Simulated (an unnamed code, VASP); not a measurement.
## SnF2 (1T-SnF2 monolayer): VASP beside the unnamed code

Wanted: the spread between two codes on one cell, functional and k mesh. The structure shown is the start of the unnamed-code relaxation below; VASP solves that cell, so the two are compared at the walk's first step.

Calculated with the unnamed code; plane waves, with VASP 6.6.1 beside it; LDA.

### Step 1. Starting point

The cell holds 3 atoms: 2 F and 1 Sn. Cell: a = 2.659 Å, b = 2.659 Å, c = 35.575 Å, α = 90.0°, β = 90.0°, γ = 120.0°. Vacuum lies along c.

### Step 2. The unnamed code: relaxation, LDA

The unnamed code runs on its default PAW (the set named soft_2) files.

The two programs are compared at the cell with which this relaxation starts, whose forces are those of its first step.

The input, input.yaml:

```yaml
crystal:
  lattice:
    - [2.658653, 0.0, 0.0]
    - [-1.3293265, 2.3024610378, 0.0]
    - [0.0, 0.0, 35.5749637281]
  atoms:
    - { symbol: F, position: [0.6666666667, 0.3333333333, 0.4680257759] }
    - { symbol: Sn, position: [0.0, 0.0, 0.5] }
    - { symbol: F, position: [0.3333333333, 0.6666666667, 0.5319742241] }
  periodic: [true, true, false]
kpoints:
  mp_grid: { grid: [12, 12, 1] }
hamiltonian:
  xc: lda
scf:
  occupations: { method: fermi_dirac, width: 0.05 }
  convergence: { dr2_threshold: 1.0e-09 }
relax:
  f_tol: 0.004
  max_steps: 90
  cell: {}
output:
  write_potential: true
  write_density: true
  volumetric_format: npy
```

The run is started by

```console
$ dft run input.yaml --threads 4 --pin off --max-ram 6144MiB --backend cpu --events-out ev --progress --plain --runs-dir out
```

Numbers of over 12 decimals in the logs are rounded to 6 here.

The log of the run:

```text
Warning: relax.cell: scf.convergence.dr2_threshold = 1e-9 eV is looser than the 1.99104382752e-10 eV advised for a relaxation that steers and ends on the stress (1e-10 eV for each atom of the cell: 3, times the square of relax.cell.stress_2d_tol = 0.05 N/m over 12.3 Å (the atoms' height at the walk's start and 5 Å past either face), 4.073e-2 GPa, over a crystal's default 0.05). What an SCF threshold leaves in a stress goes as its square root, and in the free energy as the threshold itself, and one threshold admits the most on a small cell: [figures from the program's tests cut] Set scf.convergence.dr2_threshold to 1.99104382752e-10 eV or tighter. [rest of the remark cut]
Engine: dft, x86_64-unknown-linux-gnu
Pseudopotentials: kind: paw
Pseudopotential: F, paw, valence charge 7, recommended cutoff 420 eV (normal), F.paw
Pseudopotential: Sn, paw, valence charge 14, recommended cutoff 420 eV (normal), Sn.paw
Functional definition: SPW92
  exchange = slater_x
  correlation = pw_c
Crystal: 3 atoms, lattice volume = 217.770 Å³
Basis set: ecut = 420 eV, 4349 PW (Γ)
Bands: 18, of which v1, the nominal top of the filled ones, is band 14 counted from 1 (13 counted from 0)
Symmetry: 12 space group operations
Space group: P-3m1 (ITA 164), of the structure as read, at distance tolerance 6.0e-5 Å
k-points: 19 of 144
Non-local potential: F, projectors of the file, l = 0: 2, l = 1: 2, l = 2: 1
Non-local potential: Sn, projectors of the file, l = 0: 2, l = 1: 2, l = 2: 2, l = 3: 2
PAW form: soft (Blöchl's): semilocal exchange-correlation on the pseudo side does not see the compensation charge
PAW frozen core: F, regenerated for the run's functional, and the local potential with it (the file was generated under x = pbe(κ = 0.804, μ = 0.219515), c = pbe(β = 0.066725))
PAW frozen core: Sn, regenerated for the run's functional, and the local potential with it (the file was generated under x = pbe(κ = 0.804, μ = 0.219515), c = pbe(β = 0.066725))
PAW one-centre angular grid: F, 110 points (default); XC on 64 Gauss nodes
PAW one-centre angular grid: Sn, 590 points (default); XC on 64 Gauss nodes
Initial density: superposition of atomic densities (neutral atoms: chi_scale 0, normalization atom), corrected by the library's trained network
Initial wavefunctions: pseudopotential atomic-orbital guess
Functional: x = slater, c = lda
SCF iter   1: F=—  HF=-7457.355908 eV  |F-HF|=—  |Δ(HF+E_count)|=         —  Δρ=6.46e-3  dr2=1.92e-1  ethr=1.77e-3  ⟨swp⟩=15.7  Hψ=8617  notcnv=0  defer=4
automatic band count: the SCF goes on with 22 bands, as 18 were too few: the levels above may hold too much charge
preconditioner: auto → LDOS  [metal: Δε(μ)=0.057 eV  Ē_g=22.686 eV  σ=0.050 eV  W_gap=0.27  n_scr=20 (ndim 8)  ℏωp=13.3 eV  f_vac=0.853  D(μ)=1.06/eV (n_scr^D=10)  β→1.0]
SCF iter   2: F=—  HF=-7457.338136 eV  |F-HF|=—  |Δ(HF+E_count)|=   1.78e-2  Δρ=3.75e-3  dr2=3.62e-2  ethr=6.85e-4  ⟨swp⟩=5.6  Hψ=1339  notcnv=0  defer=31
SCF iter   3: F=—  HF=-7457.326275 eV  |F-HF|=—  |Δ(HF+E_count)|=   1.19e-2  Δρ=1.28e-3  dr2=3.11e-3  ethr=1.29e-4  ⟨swp⟩=6.2  Hψ=1756  notcnv=0  defer=38
SCF iter   4: F=—  HF=-7457.325701 eV  |F-HF|=—  |Δ(HF+E_count)|=   5.74e-4  Δρ=3.38e-4  dr2=9.89e-4  ethr=1.11e-5  ⟨swp⟩=4.2  Hψ=1090  notcnv=0  defer=38
SCF iter   5: F=—  HF=-7457.325379 eV  |F-HF|=—  |Δ(HF+E_count)|=   3.22e-4  Δρ=1.18e-4  dr2=9.77e-5  ethr=3.53e-6  ⟨swp⟩=3.4  Hψ=878  notcnv=0  defer=38
SCF iter   6: F=—  HF=-7457.325407 eV  |F-HF|=—  |Δ(HF+E_count)|=   2.81e-5  Δρ=2.21e-5  dr2=2.71e-6  ethr=3.49e-7  ⟨swp⟩=4.1  Hψ=992  notcnv=0  defer=37
SCF iter   7: F=—  HF=-7457.325451 eV  |F-HF|=—  |Δ(HF+E_count)|=   4.38e-5  Δρ=9.53e-6  dr2=1.31e-7  ethr=9.68e-9  ⟨swp⟩=4.2  Hψ=1051  notcnv=0  defer=39
SCF iter   8: F=—  HF=-7457.325451 eV  |F-HF|=—  |Δ(HF+E_count)|=   1.17e-7  Δρ=1.97e-6  dr2=1.27e-8  ethr=4.69e-10  ⟨swp⟩=3.8  Hψ=896  notcnv=0  defer=38
SCF iter   9: F=—  HF=-7457.325451 eV  |F-HF|=—  |Δ(HF+E_count)|=   3.05e-8  Δρ=6.17e-7  dr2=1.09e-9  ethr=4.53e-11  ⟨swp⟩=3.9  Hψ=916  notcnv=0  defer=38
SCF iter  10: F=-7457.325451 eV  HF=-7457.325451 eV  |F-HF|=4.37e-11  |Δ(HF+E_count)|=   2.37e-9  Δρ=8.16e-8  dr2=1.22e-11  ethr=3.57e-12  ⟨swp⟩=14.3  Hψ=3081  notcnv=0
SCF 1 converged in 10 iterations: F = -7457.325451 eV  dr2 = 1.22e-11
[...]
Crystal: 3 atoms, lattice volume = 446.290 Å³
[...]
preconditioner: auto → Resta (q_TF=auto, 1.720 Å⁻¹)  ε∞=1.2  [insulator: Δε(μ)=2.119 eV  Ē_g=19.247 eV  σ=0.050 eV  W_gap=1.00  n_scr=18 (ndim 8)  ℏωp=9.3 eV  f_vac=0.862  D(μ)=0.00/eV (n_scr^D=0)  ε∞_Penn≈1.2  vacuum switching on, ρ_ref=2.7e-2 e/Å³]
SCF iter   2: F=—  HF=-7467.419287 eV  |F-HF|=—  |Δ(HF+E_count)|=   7.85e-6  Δρ=1.97e-5  dr2=1.28e-6  ethr=6.24e-8  ⟨swp⟩=2.2  Hψ=601  notcnv=0
SCF iter   3: F=—  HF=-7467.419316 eV  |F-HF|=—  |Δ(HF+E_count)|=   2.95e-5  Δρ=4.67e-6  dr2=3.94e-8  ethr=4.57e-9  ⟨swp⟩=2.7  Hψ=725  notcnv=0
SCF iter   4: F=—  HF=-7467.419316 eV  |F-HF|=—  |Δ(HF+E_count)|=   4.18e-8  Δρ=3.02e-6  dr2=2.61e-8  ethr=1.41e-10  ⟨swp⟩=2.7  Hψ=775  notcnv=0
SCF iter   5: F=-7467.419316 eV  HF=-7467.419316 eV  |F-HF|=2.16e-10  |Δ(HF+E_count)|=   6.27e-9  Δρ=4.36e-7  dr2=5.87e-10  ethr=3.57e-12  ⟨swp⟩=9.7  Hψ=3006  notcnv=0
SCF 24 converged in 5 iterations: F = -7467.419316 eV  dr2 = 5.87e-10
relax step  24: F+E_penalty+E_count = -7467.41931607 eV  Δ(F+E_penalty+E_count) = -2.925e-5 eV  max|allowed force component| = 1.432e-4 eV/Å  Δτ_max = 0.0021 Å  P = -0.001 N/m  Ω = 446.290 Å³  energy of the carried Pulay correction = -7.293e-3 eV  fix = [c, alpha, beta]  reactions: c -0.000 N/m  (5 SCF iters, accepted)
iter 1 solved again at ethr=4.53e-7 eV; its pass at ethr=3.10e-3 eV (dr2=1.27e-4 eV) is discarded
SCF iter   1: F=—  HF=-7467.426770 eV  |F-HF|=—  |Δ(HF+E_count)|=         —  Δρ=1.33e-4  dr2=1.18e-5  ethr=4.53e-7  ⟨swp⟩=4.4  Hψ=4424  notcnv=0
preconditioner: auto → Resta (q_TF=auto, 1.720 Å⁻¹)  ε∞=1.2  [insulator: Δε(μ)=2.121 eV  Ē_g=19.215 eV  σ=0.050 eV  W_gap=1.00  n_scr=18 (ndim 8)  ℏωp=9.3 eV  f_vac=0.862  D(μ)=0.00/eV (n_scr^D=0)  ε∞_Penn≈1.2  vacuum switching on, ρ_ref=2.7e-2 e/Å³]
SCF iter   2: F=—  HF=-7467.426927 eV  |F-HF|=—  |Δ(HF+E_count)|=   1.57e-4  Δρ=5.89e-5  dr2=5.74e-6  ethr=4.22e-8  ⟨swp⟩=2.9  Hψ=725  notcnv=0
SCF iter   3: F=—  HF=-7467.426990 eV  |F-HF|=—  |Δ(HF+E_count)|=   6.27e-5  Δρ=3.60e-5  dr2=1.23e-6  ethr=2.05e-8  ⟨swp⟩=3.0  Hψ=654  notcnv=0
SCF iter   4: F=—  HF=-7467.427059 eV  |F-HF|=—  |Δ(HF+E_count)|=   6.88e-5  Δρ=2.19e-6  dr2=5.95e-9  ethr=4.38e-9  ⟨swp⟩=2.8  Hψ=688  notcnv=0
SCF iter   5: F=-7467.427060 eV  HF=-7467.427060 eV  |F-HF|=2.77e-8  |Δ(HF+E_count)|=   8.99e-7  Δρ=3.30e-7  dr2=2.46e-10  ethr=3.57e-12  ⟨swp⟩=21.0  Hψ=3865  notcnv=0
SCF 25 converged in 5 iterations: F = -7467.427060 eV  dr2 = 2.46e-10
relax step  25: F+E_penalty+E_count = -7467.42705985 eV  Δ(F+E_penalty+E_count) = -7.744e-3 eV  max|allowed force component| = 9.187e-4 eV/Å  Δτ_max = 0.0000 Å  P = +0.040 N/m  Ω = 446.290 Å³  fix = [c, alpha, beta]  reactions: c +0.000 N/m  stress off target by 3.99e-2 N/m on what of the cell is left free  SCF on the basis re-selected at this cell (its energy is not comparable with the rows above)  (5 SCF iters)
basis re-selected at this cell: Δ(F+E_penalty+E_count) = -7.744e-3 eV, ΔP = +0.041 N/m vs the last step (what re-selecting the basis moved, of the pressure what is left beyond the Pulay correction that the steps carried, after the strain that the cell walked since its last selection, with what the two solves' SCF thresholds leave and, on support functions, any second-order correction that the steps lacked; it is no m [...]
WARN: The output density's exchange-correlation potential varies sharply where the density is thin. Do not read a vacuum level from v_tot or v_xc, or from such a field of the output density. On a cell that repeats whose density bears no net charge and no dipole along the vacuum's axis use v_es (v_loc + v_h of the components); under efield.dipole_correction with no amplitude use v_es + v_field, which holds any externa [...]
SCF converged after 5 iterations
Free energy (F): -7467.427060 eV
Harris-Foulkes:  -7467.427060 eV  (|F-HF|=2.77e-8)
Internal energy: -7467.427060 eV  (E = F + TS)
E sigma→0 (E₀):  -7467.427060 eV
Fermi energy:    -4.951115 eV
--- Per-component energies (eV) ---
  E_band       = -517.624188
  E_kinetic    = 595.134683
  E_local      = -47179.476554  (includes V_loc(G=0)·N_el)
  E_nonlocal   = 122.456563
  E_hartree    = 23361.906083
  E_xc         = -535.706873
  E_vxc        = -300.852065  (∫ρ·V_xc dr)
  E_paw        = -4363.430488  (= ΣΔE_a)
  E_vpaw       = -478.701847  (= ΣTr[D̂ρ^β])
  E_aug_tail   = 0.004045  (compensation charges beyond the density's cutoff)
  E_ewald      = 20531.034079
  E_core_change = 0.651402  (= ΣΔE_core)
  E_smearing   = -0.000000  (= −TS)
  E_closure    = -0.000000  (closes the sum)
  Σ components = -7467.427060   (vs F -7467.427060, Δ=0.00e0)
--- Forces (eV/Å), atoms counted from 1 ---
  atom   1  F      0.00000000     0.00000000     0.00091874
  atom   2  Sn    -0.00000000    -0.00000000     0.00000000
  atom   3  F      0.00000000    -0.00000000    -0.00091874
  max |Σ_I F_I| component: 4.21e-30 eV/Å
--- 2D stress c σ (N/m, compression-positive) ---
        0.039850       0.000000      -0.000000
        0.000000       0.039850       0.000000
       -0.000000       0.000000       0.000000
  P = ½ c Tr σ = 0.0399 N/m
--- Band table (eV; the first three rows and the last of 19) ---
  k-point 0: bands = [... 10 lower, -10.1254, -10.1254, -9.5745, -8.4259, -3.9198, -0.3648 (-0.3652°), -0.0641 (-0.0791°?), 0.1822, ... 4 higher]
  k-point 1: bands = [... 10 lower, -9.9994, -9.9722, -9.5244, -8.2545, -3.8188, -0.3873 (-0.3874°), 0.0311 (0.0163°?), 0.1427 (0.0919°?), ... 4 higher]
  k-point 2: bands = [... 10 lower, -9.9219, -9.8476, -9.4462, -7.8224, -3.5423, -0.7221 (-0.7221°), 0.2070 (0.2044°), 0.3155 (0.3015°?), ... 4 higher]
  k-point 18: bands = [... 10 lower, -10.3029, -9.3924, -9.3924, -6.0403, -1.7720, -0.7852, -0.7852, 2.8346 (2.8346°), ... 4 higher]
  ° read free of the cell's end (the report's vacuum.weakly_bound_levels)
  °? not known for the slab's own: over its row's bound_up_to_ev there, or no deeper under its free states than its continued_xc_part_ev in size
--- Relaxed structure (21 steps of the walk, 21 accepted, 4 SCFs on fresh bases) ---
  F+E_penalty+E_count = -7467.42705985 eV   max|allowed force component| = 9.187e-4 eV/Å   (the final SCF, on the basis selected at the relaxed cell)
  cell:  # Å, volume = 446.2904 Å³
    - [3.806021, 0.0, 0]
    - [-1.903011, 3.296111, 0]
    - [0, 0, 35.5749637281]
  atoms:
    - { symbol: F, position: [0.666667, 0.333333, 0.474146] }
    - { symbol: Sn, position: [0, 0, 0.5] }
    - { symbol: F, position: [0.333333, 0.666667, 0.525854] }
```

Elapsed: 35 s, on 4 threads of AMD EPYC 7B13 (Zen 3), shared host; peak memory 0.74 GiB.

The column dr2 measures how far the density is from self-consistency, as an energy; F and HF (Harris–Foulkes) agree once it is small.

(Part 1 of 2 ends here.)

[Lines on the potential files, build, host, timing and source positions are cut from VASP's logs without a mark.]

[Logs are printed without paths, hosts, clocks, repeated set-up lines and the standing remarks that a program may print on its own settings, such as how far it seeks lower states.]

[Hosts, paths, dates, database ids (printed as entryN), source tags and the programs' standing remarks are cut or masked in the printed files.]

[VASP runs that did not converge can be left out without a line of their own.]
